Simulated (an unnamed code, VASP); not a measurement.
# InAs: VASP beside the unnamed code

Aim: how closely do two programs agree when they are given the same cell, functional and k mesh? The cell is taken from a series of runs on this material, whose earlier steps may have relaxed, scaled, displaced or heated it; both programs get it as it stands.

Calculated with the unnamed code; plane waves, with VASP 6.6.1 beside it; PBE.

## 1. The structure

The cell holds 2 atoms: 1 In and 1 As. Cell: a = 4.361 Å, b = 4.459 Å, c = 25.000 Å, α = 90.0°, β = 90.0°, γ = 119.3°. Vacuum lies along c.

As a file:

```cif
data_structure
_symmetry_space_group_name_H-M 'P 1'
_symmetry_Int_Tables_number 1
_cell_length_a 4.3609
_cell_length_b 4.4593
_cell_length_c 25.0000
_cell_angle_alpha 90.000
_cell_angle_beta 90.000
_cell_angle_gamma 119.272
_cell_volume 424.08
loop_
_atom_site_label
_atom_site_type_symbol
_atom_site_fract_x
_atom_site_fract_y
_atom_site_fract_z
_atom_site_occupancy
In1 In 0.33501 0.67001 0.41243 1
As2 As 0.66499 0.32999 0.38757 1
```

## 2. VASP: zone-centre phonons, PBE, pair 1

Second derivatives magnify differences that forces hide, and they need a tight electronic threshold.

Lines of VASP's logs that name or quote its potential files are left out.

File INCAR:

```
SYSTEM = InAs
PREC = Accurate
ENCUT = 500
EDIFF = 1E-08
NELM = 120
ISMEAR = 0
SIGMA = 0.01
LREAL = .FALSE.
ALGO = Normal
GGA = PE
NBANDS = 15
LORBIT = 11
LWAVE = .FALSE.
LCHARG = .FALSE.
ISIF = 2
IBRION = 8
LASPH = .TRUE.
GGA_COMPAT = .FALSE.
EFERMI = MIDGAP
NELMDL = -8
KPAR = 2
```

File POSCAR:

```
InAs
1.0
    4.3608525698      0.0000000000      0.0000000000
   -2.1804262849      3.8899073809      0.0000000000
    0.0000000000      0.0000000000     25.0000000000
In As
1 1
Direct
    0.3350053335      0.6700106670      0.4124269703
    0.6649946665      0.3299893330      0.3875730297
```

File KPOINTS:

```
Automatic mesh
0
Gamma
9 9 1
0 0 0
```

PAW data sets: In_d and As (PBE family, release 64).

Launch:

```sh
> mpirun -np 2 vasp_std
```

Numbers of over 12 decimals in the logs are rounded to 6 here.

Output:

```text
[banner, memory and clock lines left out]
running    2 mpi-ranks, on    1 nodes
 distrk:  each k-point on    1 cores,    2 groups
 distr:  one band on    1 cores,    1 groups

 POSCAR found type information on POSCAR InAs
 POSCAR found :  2 types and       2 ions
 LDA part: xc-table for (Slater+PW92), standard interpolation
 POSCAR, INCAR and KPOINTS ok, starting setup
 FFT: planning ... GRIDC
 FFT: planning ... GRID_SOFT
 FFT: planning ... GRID
 WAVECAR not read
 entering main loop
       N       E                     dE             d eps       ncg     rms          rms(c)
DAV:   1     0.102143781263E+03    0.10214E+03   -0.62567E+03   878   0.780E+02
DAV:   2     0.297642992983E+01   -0.99167E+02   -0.96649E+02   925   0.203E+02
DAV:   3    -0.699811765117E+01   -0.99745E+01   -0.99187E+01   962   0.717E+01
DAV:   4    -0.732161268069E+01   -0.32350E+00   -0.32317E+00   926   0.169E+01
DAV:   5    -0.733433037992E+01   -0.12718E-01   -0.12717E-01  1271   0.269E+00
DAV:   6    -0.733441083853E+01   -0.80459E-04   -0.80454E-04  1000   0.182E-01
DAV:   7    -0.733441479674E+01   -0.39582E-05   -0.39582E-05  1246   0.339E-02
DAV:   8    -0.733441486229E+01   -0.65551E-07   -0.65453E-07  1128   0.447E-03    0.395E+00
DAV:   9    -0.693727320257E+01    0.39714E+00   -0.85559E-01  1196   0.110E+01    0.215E+00
DAV:  10    -0.690915193121E+01    0.28121E-01   -0.23515E-01   995   0.300E+00    0.647E-01
DAV:  11    -0.690428167323E+01    0.48703E-02   -0.21432E-02  1051   0.148E+00    0.277E-01
DAV:  12    -0.690267090454E+01    0.16108E-02   -0.35031E-03  1065   0.400E-01    0.123E-01
DAV:  13    -0.690201311306E+01    0.65779E-03   -0.83022E-04  1044   0.208E-01    0.718E-02
DAV:  14    -0.690151595458E+01    0.49716E-03   -0.62002E-04   974   0.143E-01    0.381E-02
[...]
DAV:  23    -0.690255833283E+01   -0.49538E-05   -0.15272E-07   967   0.149E-03    0.302E-04
DAV:  24    -0.690255970051E+01   -0.13677E-05   -0.23008E-08   809   0.472E-04    0.138E-04
DAV:  25    -0.690256045902E+01   -0.75851E-06   -0.20230E-08   774   0.422E-04    0.143E-04
DAV:  26    -0.690256061882E+01   -0.15980E-06   -0.11096E-09   746   0.196E-04    0.397E-05
DAV:  27    -0.690256068950E+01   -0.70685E-07    0.33036E-11   725   0.129E-04    0.207E-05
DAV:  28    -0.690256072783E+01   -0.38325E-07    0.55754E-10   711   0.691E-05    0.236E-05
DAV:  29    -0.690256074109E+01   -0.13266E-07    0.98611E-10   725   0.664E-05    0.979E-06
DAV:  30    -0.690256074689E+01   -0.57926E-08    0.10618E-09   697   0.350E-05
   1 F= -.69025607E+01 E0= -.69025607E+01  d E =0.000000E+00
 Linear response reoptimize wavefunctions to high precision
DAV:   1    -0.690256074813E+01   -0.12446E-08    0.11339E-09   718   0.290E-05
DAV:   2    -0.690256074820E+01   -0.68212E-10    0.11454E-09   816   0.108E-05
DAV:   3    -0.690256074813E+01    0.68212E-10    0.11365E-09   760   0.654E-06
 Linear response DOF=           6
 Linear response progress:
  Degree of freedom:   1/  6
       N       E                     dE             d eps       ncg     rms          rms(c)
RMM:   1    -0.233734869879E+00   -0.23373E+00   -0.14478E-01  1662   0.455E+00
RMM:   2    -0.235932999839E+00   -0.21981E-02   -0.12381E-02  2116   0.100E+00    0.853E-02
RMM:   3    -0.235859323557E+00    0.73676E-04   -0.15485E-03  2288   0.312E-01    0.432E-02
RMM:   4    -0.235679592516E+00    0.17973E-03   -0.15831E-04  2415   0.108E-01    0.280E-02
RMM:   5    -0.235605716623E+00    0.73876E-04   -0.31972E-05  2316   0.430E-02    0.538E-03
RMM:   6    -0.235591047515E+00    0.14669E-04   -0.61792E-06  2506   0.177E-02    0.196E-03
RMM:   7    -0.235593709916E+00   -0.26624E-05   -0.71688E-07  2625   0.541E-03    0.172E-03
RMM:   8    -0.235593859313E+00   -0.14940E-06   -0.21245E-07  2390   0.253E-03    0.382E-04
RMM:   9    -0.235594679285E+00   -0.81997E-06    0.38165E-07  2657   0.113E-03    0.236E-04
RMM:  10    -0.235594288964E+00    0.39032E-06    0.29408E-07  2477   0.569E-04    0.151E-04
RMM:  11    -0.235594351759E+00   -0.62795E-07    0.55982E-07  2708   0.309E-04    0.120E-04
RMM:  12    -0.235594380878E+00   -0.29119E-07    0.25387E-07  2684   0.167E-04    0.105E-04
RMM:  13    -0.235594412520E+00   -0.31641E-07    0.16510E-07  2499   0.101E-04    0.403E-05
RMM:  14    -0.235594391599E+00    0.20920E-07    0.10960E-07  2582   0.632E-05    0.269E-05
RMM:  15    -0.235594384191E+00    0.74080E-08    0.61101E-08  2578   0.444E-05    0.199E-05
 first order change of Fermi-energy  -0.87303E-04
 force on displaced ion       1 direction 1 :  -7.554   0.013   0.005
 Linear response progress:
  Degree of freedom:   2/  6
       N       E                     dE             d eps       ncg     rms          rms(c)
RMM:   1    -0.234163515633E+00   -0.23416E+00   -0.14961E-01  1013   0.451E+00
RMM:   2    -0.236256918605E+00   -0.20934E-02   -0.12632E-02  1293   0.101E+00    0.867E-02
RMM:   3    -0.236191537974E+00    0.65381E-04   -0.15545E-03  1378   0.311E-01    0.440E-02
RMM:   4    -0.236012333490E+00    0.17920E-03   -0.16674E-04  1466   0.111E-01    0.288E-02
RMM:   5    -0.235944611951E+00    0.67722E-04   -0.32357E-05  1418   0.429E-02    0.432E-03
RMM:   6    -0.235932348774E+00    0.12263E-04   -0.69249E-06  1538   0.170E-02    0.221E-03
RMM:   7    -0.235933011939E+00   -0.66316E-06   -0.10758E-06  1581   0.520E-03    0.209E-03
[...]
RMM:   1    -0.245208205988E+00   -0.24521E+00   -0.87692E-02   988   0.529E+00
RMM:   2    -0.249083258299E+00   -0.38751E-02   -0.13654E-02  1266   0.915E-01    0.820E-02
RMM:   3    -0.248969316540E+00    0.11394E-03   -0.12468E-03  1394   0.282E-01    0.276E-02
RMM:   4    -0.248801468444E+00    0.16785E-03   -0.92875E-05  1494   0.809E-02    0.206E-02
RMM:   5    -0.248688337390E+00    0.11313E-03   -0.16109E-05  1400   0.330E-02    0.457E-03
RMM:   6    -0.248664281842E+00    0.24056E-04   -0.35346E-06  1575   0.148E-02    0.240E-03
RMM:   7    -0.248669482456E+00   -0.52006E-05   -0.44501E-07  1555   0.509E-03    0.222E-03
RMM:   8    -0.248683760099E+00   -0.14278E-04   -0.34114E-07  1411   0.297E-03    0.762E-04
RMM:   9    -0.248694432231E+00   -0.10672E-04   -0.32212E-07  1439   0.233E-03    0.961E-04
RMM:  10    -0.248694059069E+00    0.37316E-06   -0.25370E-07  1424   0.170E-03    0.840E-04
RMM:  11    -0.248695072510E+00   -0.10134E-05   -0.15935E-07  1401   0.126E-03    0.866E-04
 first order change of Fermi-energy   0.11090E+01
 force on displaced ion       1 direction 3 :  -0.000  -0.068  -2.225
 Linear response progress:
  Degree of freedom:   4/  6
       N       E                     dE             d eps       ncg     rms          rms(c)
RMM:   1    -0.480479734998E-01   -0.48048E-01    0.51376E-02  2491   0.149E+00
RMM:   2    -0.436570618148E-01    0.43909E-02    0.21218E-03  2088   0.610E-01    0.106E-01
RMM:   3    -0.446061287184E-01   -0.94907E-03   -0.15769E-03  2230   0.221E-01    0.481E-02
RMM:   4    -0.448051374823E-01   -0.19901E-03   -0.14074E-04  2264   0.758E-02    0.145E-02
RMM:   5    -0.448545444505E-01   -0.49407E-04   -0.17867E-05  2425   0.292E-02    0.671E-03
RMM:   6    -0.448438942410E-01    0.10650E-04   -0.28143E-06  2350   0.108E-02    0.123E-03
RMM:   7    -0.448522007172E-01   -0.83065E-05   -0.41949E-07  2552   0.355E-03    0.103E-03
RMM:   8    -0.448539555777E-01   -0.17549E-05   -0.56998E-08  2528   0.154E-03    0.777E-04
RMM:   9    -0.448560856902E-01   -0.21301E-05    0.21358E-07  2172   0.101E-03    0.249E-04
RMM:  10    -0.448562270489E-01   -0.14136E-06   -0.68740E-08  2609   0.428E-04    0.528E-05
RMM:  11    -0.448562822277E-01   -0.55179E-07   -0.11700E-07  2516   0.198E-04    0.258E-05
RMM:  12    -0.448563781204E-01   -0.95893E-07    0.77702E-09  2566   0.757E-05    0.152E-05
RMM:  13    -0.448564505825E-01   -0.72462E-07   -0.13132E-08  2553   0.336E-05    0.783E-06
RMM:  14    -0.448564493291E-01    0.12534E-08    0.16089E-08  2489   0.196E-05    0.287E-06
 first order change of Fermi-energy  -0.42627E-03
 force on displaced ion       2 direction 1 :  -7.555   0.004  -0.001
 Linear response progress:
  Degree of freedom:   5/  6
       N       E                     dE             d eps       ncg     rms          rms(c)
RMM:   1    -0.482350311081E-01   -0.48235E-01    0.53872E-02  1500   0.151E+00
RMM:   2    -0.439457282976E-01    0.42893E-02    0.17771E-03  1271   0.607E-01    0.108E-01
RMM:   3    -0.448610758847E-01   -0.91535E-03   -0.16017E-03  1357   0.220E-01    0.493E-02
RMM:   4    -0.450634632792E-01   -0.20239E-03   -0.16158E-04  1375   0.794E-02    0.144E-02
RMM:   5    -0.451047783675E-01   -0.41315E-04   -0.19524E-05  1477   0.300E-02    0.723E-03
RMM:   6    -0.450930818750E-01    0.11696E-04   -0.43611E-06  1414   0.114E-02    0.120E-03
RMM:   7    -0.451013880407E-01   -0.83062E-05   -0.42453E-07  1552   0.380E-03    0.986E-04
RMM:   8    -0.451040502283E-01   -0.26622E-05   -0.58613E-08  1530   0.168E-03    0.579E-04
RMM:   9    -0.451051992059E-01   -0.11490E-05   -0.16740E-07  1354   0.843E-04    0.901E-05
RMM:  10    -0.451055690391E-01   -0.36983E-06    0.19341E-08  1681   0.390E-04    0.837E-05
RMM:  11    -0.451055935938E-01   -0.24555E-07   -0.22654E-08  1576   0.134E-04    0.571E-05
RMM:  12    -0.451057284217E-01   -0.13483E-06    0.55728E-09  1426   0.672E-05    0.224E-05
RMM:  13    -0.451057591916E-01   -0.30770E-07    0.30384E-09  1573   0.309E-05    0.202E-05
RMM:  14    -0.451057443348E-01    0.14857E-07    0.72826E-09  1476   0.181E-05    0.778E-06
RMM:  15    -0.451057416673E-01    0.26675E-08   -0.34460E-09  1484   0.114E-05    0.451E-06
 first order change of Fermi-energy   0.38439E-02
 force on displaced ion       2 direction 2 :   0.000  -7.398  -0.071
 Linear response progress:
  Degree of freedom:   6/  6
       N       E                     dE             d eps       ncg     rms          rms(c)
RMM:   1    -0.593699297019E-01   -0.59370E-01    0.69160E-02  1497   0.113E+00
RMM:   2    -0.586197945771E-01    0.75014E-03    0.44151E-04  1242   0.333E-01    0.590E-02
RMM:   3    -0.588666528575E-01   -0.24686E-03   -0.78456E-04  1429   0.145E-01    0.260E-02
RMM:   4    -0.588857294461E-01   -0.19077E-04   -0.60907E-05  1524   0.512E-02    0.133E-02
RMM:   5    -0.588778711459E-01    0.78583E-05   -0.10171E-05  1506   0.200E-02    0.608E-03
RMM:   6    -0.588665956579E-01    0.11275E-04   -0.28139E-06  1429   0.101E-02    0.177E-03
RMM:   7    -0.588652857729E-01    0.13099E-05   -0.60043E-07  1521   0.433E-03    0.161E-03
RMM:   8    -0.588646059771E-01    0.67980E-06   -0.14245E-07  1472   0.166E-03    0.147E-03
RMM:   9    -0.588638252272E-01    0.78075E-06   -0.10886E-07  1393   0.128E-03    0.561E-04
RMM:  10    -0.588631979632E-01    0.62726E-06   -0.20283E-07  1472   0.159E-03    0.740E-04
RMM:  11    -0.588640456467E-01   -0.84768E-06   -0.50035E-08  1433   0.851E-04    0.644E-04
RMM:  12    -0.588639733022E-01    0.72345E-07   -0.82862E-08  1422   0.827E-04    0.108E-03
RMM:  13    -0.588639952318E-01   -0.21930E-07   -0.14319E-08  1429   0.377E-04    0.692E-04
RMM:  14    -0.588639595974E-01    0.35634E-07   -0.15853E-08  1428   0.330E-04    0.394E-04
RMM:  15    -0.588640779334E-01   -0.11834E-06   -0.96362E-09  1574   0.245E-04    0.620E-04
RMM:  16    -0.588642768351E-01   -0.19890E-06   -0.47994E-09  1433   0.190E-04    0.839E-05
RMM:  17    -0.588643153811E-01   -0.38546E-07    0.30506E-08  1581   0.978E-05    0.258E-04
RMM:  18    -0.588642786136E-01    0.36767E-07    0.55309E-09  1439   0.894E-05    0.845E-06
RMM:  19    -0.588643022206E-01   -0.23607E-07    0.65459E-09  1574   0.539E-05    0.348E-05
RMM:  20    -0.588643175304E-01   -0.15310E-07   -0.18027E-08  1564   0.289E-05    0.769E-06
RMM:  21    -0.588643146968E-01    0.28335E-08    0.27502E-09  1535   0.218E-05    0.148E-05
 first order change of Fermi-energy  -0.11348E+01
 force on displaced ion       2 direction 3 :  -0.000  -0.063  -2.213
 Linear response finished
```

From OUTCAR (step 2):

```text
ion  position               nearest neighbor table
   1  0.335  0.670  0.412-   2 2.62   2 2.62   2 2.64
   2  0.665  0.330  0.388-   1 2.62   1 2.62   1 2.64

  LATTYP: Found a base centered orthorhombic cell.
 ALAT       =     4.3608525698
 B/A-ratio  =     1.7840123318
 C/A-ratio  =     5.7328239375

 Subroutine GETGRP returns: Found  2 space group operations
 (whereof  2 operations were pure point group operations)

The static configuration has the point symmetry C_1h.

 Found     25 irreducible k-points:

   k-points           NKPTS =     25   k-points in BZ     NKDIM =     25   number of bands    NBANDS=     15

   dimension x,y,z NGX =    32 NGY =   36 NGZ =  192
   dimension x,y,z NGXF=    64 NGYF=   72 NGZF=  384

   ENCUT  =  500.0 eV  36.75 Ry    6.06 a.u.   7.95  8.13 45.58*2*pi/ulx,y,z

   NELECT =      18.0000    total number of electrons

 k-points in reciprocal lattice and weights: Automatic mesh
   0.00000000  0.00000000  0.00000000       0.012
   0.11111111  0.00000000  0.00000000       0.049
   0.22222222  0.00000000  0.00000000       0.049
   0.33333333  0.00000000  0.00000000       0.049
   0.44444444  0.00000000  0.00000000       0.049
   0.00000000  0.11111111  0.00000000       0.025
   0.11111111  0.11111111  0.00000000       0.049
   0.22222222  0.11111111  0.00000000       0.049
   0.33333333  0.11111111  0.00000000       0.049
[...]
0.00000000  0.44444444  0.00000000       0.025
   0.11111111  0.44444444  0.00000000       0.025

 average (electrostatic) potential at core
       1-104.6163       2 -57.4725

  Total       -0.4083864     -1.1234232     -0.0084511      0.0000000      0.0000802      0.0000000
  in kB       -1.5428766     -4.2442729     -0.0319281      0.0000000      0.0003029      0.0000000
  external PRESSURE =      -1.9396925 kB  Pullay stress =       0.0000000 kB

  energy-cutoff  :      500.00
  volume of cell :      424.08
      direct lattice vectors                 reciprocal lattice vectors
     4.360852570  0.000000000  0.000000000     0.229312957  0.128537765  0.000000000
    -2.180426285  3.889907381  0.000000000     0.000000000  0.257075530  0.000000000
     0.000000000  0.000000000 25.000000000     0.000000000  0.000000000  0.040000000

 POSITION                                       TOTAL-FORCE (eV/Angst)
 -----------------------------------------------------------------------------------
      0.00000      2.60628     10.31067         0.000000     -0.000004      0.007599
      2.18043      1.28363      9.68933        -0.000000      0.000004     -0.007599
 -----------------------------------------------------------------------------------
    total drift:                                0.000018      0.000279      0.000260

 Eigenvectors and eigenvalues of the dynamical matrix
 ----------------------------------------------------

   1 f  =    6.381623 THz    40.096921 2PiTHz  212.868039 cm-1    26.392261 meV
             X         Y         Z           dx          dy          dz
      0.000000  2.606279 10.310674     0.628352    0.000000    0.000000
      2.180426  1.283628  9.689326    -0.777929   -0.000000   -0.000000

   2 f  =    6.316344 THz    39.686762 2PiTHz  210.690567 cm-1    26.122289 meV
             X         Y         Z           dx          dy          dz
      0.000000  2.606279 10.310674     0.000000   -0.628454   -0.008387
      2.180426  1.283628  9.689326    -0.000000    0.777736    0.010104

   3 f  =    3.456838 THz    21.719955 2PiTHz  115.307712 cm-1    14.296328 meV
             X         Y         Z           dx          dy          dz
      0.000000  2.606279 10.310674     0.000000   -0.008166    0.629316
      2.180426  1.283628  9.689326     0.000000    0.010283   -0.777039

   4 f/i=    0.000238 THz     0.001493 2PiTHz    0.007927 cm-1     0.000983 meV
             X         Y         Z           dx          dy          dz
      0.000000  2.606279 10.310674     0.777929   -0.000000    0.000000
      2.180426  1.283628  9.689326     0.628352   -0.000000    0.000000

   5 f/i=    0.000903 THz     0.005671 2PiTHz    0.030105 cm-1     0.003733 meV
             X         Y         Z           dx          dy          dz
      0.000000  2.606279 10.310674    -0.000000   -0.770060    0.109549
      2.180426  1.283628  9.689326    -0.000000   -0.622221    0.088581

   6 f/i=    0.004577 THz     0.028759 2PiTHz    0.152679 cm-1     0.018930 meV
             X         Y         Z           dx          dy          dz
      0.000000  2.606279 10.310674    -0.000000   -0.109480   -0.769344
      2.180426  1.283628  9.689326    -0.000000   -0.088667   -0.623107

 ELASTIC MODULI CONTR FROM IONIC RELAXATION (kBar)
 Direction    XX          YY          ZZ          XY          YZ          ZX
 --------------------------------------------------------------------------------
 XX         -32.0017     10.3437     -5.4687      0.0000    -13.0449      0.0000
 YY          10.3437    -24.5618     -4.6873     -0.0000     10.8792     -0.0000
 ZZ          -5.4687     -4.6873     -2.8982      0.0000     -0.2023      0.0000
 XY           0.0000     -0.0000      0.0000    -20.7377      0.0000    -15.9185
 YZ         -13.0449     10.8792     -0.2023      0.0000     -7.4097      0.0000
 ZX           0.0000     -0.0000      0.0000    -15.9185      0.0000    -12.2192
 --------------------------------------------------------------------------------
```

[end of part 1 of 2]

[Lines on the potential files, build, host, timing and source positions are cut from VASP's logs without a mark.]

[Logs are printed without paths, hosts, clocks, repeated set-up lines and the standing remarks that a program may print on its own settings, such as how far it seeks lower states.]

[Hosts, paths, dates, database ids (printed as entryN), source tags and the programs' standing remarks are cut or masked in the printed files.]

[VASP runs that did not converge can be left out without a line of their own.]
